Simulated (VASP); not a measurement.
BAs (zinc blende): the cohesive energy from VASP (plane waves, PAW) at several levels of theory. Atoms are spin-polarised in a large box without symmetry, with the spin fixed by Hund's rule, and may not be in the lowest state of each functional; no zero-point energy is added.

```tsv
level	cohesive energy (eV/atom)
LDA	5.66
PBE	4.62
PBEsol	5.07
PBE-D3(BJ)	4.95
revTPSS	4.45
r2SCAN	4.63
```

The cell of the LDA run:

```cif
data_As4B4
_chemical_formula_sum 'B4 As4'
_space_group_name_H-M_alt 'F-43m'
_space_group_IT_number 216
_space_group_name_Hall 'F -4 2 3'
_cell_length_a 4.74276
_cell_length_b 4.74276
_cell_length_c 4.74276
_cell_angle_alpha 90.000
_cell_angle_beta 90.000
_cell_angle_gamma 90.000
loop_
_atom_site_label
_atom_site_type_symbol
_atom_site_symmetry_multiplicity
_atom_site_Wyckoff_symbol
_atom_site_fract_x
_atom_site_fract_y
_atom_site_fract_z
_atom_site_occupancy
B1 B 4 a 0.00000 0.00000 0.00000 1
As1 As 4 d 0.75000 0.75000 0.75000 1
```
(The calculation used a cell of 2 atoms; values per cell refer to that cell.)

Only levels that ran to the end are used. Left out are those held back, those with too coarse a band path, GW runs whose mesh misses a band edge, hybrids' fits of cells that aren't cubic and levels without matching references; a question may draw on a part of the rest.
